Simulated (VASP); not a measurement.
A convergence study with VASP on InAs (zinc blende): one setting is varied, all else stays as given below, so the limit is that of these other settings.

```xyz
2
Lattice="0.0000 3.0300 3.0300 3.0300 0.0000 3.0300 3.0300 3.0300 0.0000" Properties=species:S:1:pos:R:3 pbc="T T T"
In     0.0000     0.0000     0.0000
As     1.5150     1.5150     1.5150
```

These are LDA (Ceperley-Alder, Perdew-Zunger), VASP's LDA PAW potentials (set 64) (plane waves; VASP) values and carry that method's errors. The tightest run used: 550 eV cut-off, 17×17×17 Γ-centred mesh, Gaussian smearing of 0.050 eV, potentials In_d As.

```csv
setting,E (eV/atom),pressure (GPa),irreducible k-points
1×1×1 mesh,2.7560,63.80,1
2×2×2 mesh,-3.5218,6.55,3
3×3×3 mesh,-4.2773,0.93,4
4×4×4 mesh,-4.4420,-0.29,8
5×5×5 mesh,-4.4884,-0.64,10
```

Problem. These are the cheaper rows. Estimate the results at 17×17×17 mesh, and how far the last row shown lies from them.

Solution. 
| quantity | tightest run | last row shown is off by |
|---|---|---|
| E (eV/atom) | -4.5141 | 0.0257 |
| pressure (GPa) | -0.83 | 0.19 |

The compound is InAs in the zinc blende structure. The cell was not relaxed at this level.
